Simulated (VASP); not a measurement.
A cell of Se (trig) near equilibrium:

```
CELL_PARAMETERS angstrom
      2.23850    -3.87719     0.00000
      2.23850     3.87719     0.00000
      0.00000     0.00000     5.05407
ATOMIC_POSITIONS crystal
  Se 0.00000 0.22159 0.66667
  Se 0.77841 0.77841 0.00000
  Se 0.22159 0.00000 0.33333
```

The numbers are results of PBE GGA, VASP's PBE PAW potentials (set 64) (plane waves; VASP), not measurements.

Without a dispersion term in the relaxation, distances and binding between the weakly bound layers, chains or molecules are unreliable, and so is what depends on them.

```
run               ΔE (meV/atom)   σxx   σyy   σzz  largest shear component, with its sign (GPa)  largest force (eV/Å)  gap (eV)
----------------  -------------  ----  ----  ----  --------------------------------------------  --------------------  --------
as it is                    0.0  0.08  0.08  0.09                                          0.00                 0.001      0.97
after one change            0.4  0.36  0.22  0.35                                         -0.15                 0.118      0.96
```
Stress is in GPa, positive when the cell is compressed; gaps are those on the k-mesh, and 0.00 means metallic.

### Question
What was changed between the two runs?
A) isotropic strain of +2.0 %
B) atom 1 (Se) moved by -0.200 Å along y
C) atom 1 (Se) moved by -0.025 Å along x

### Answer
C, atom 1 (Se) moved by -0.025 Å along x

The compound is Se in the trig structure.
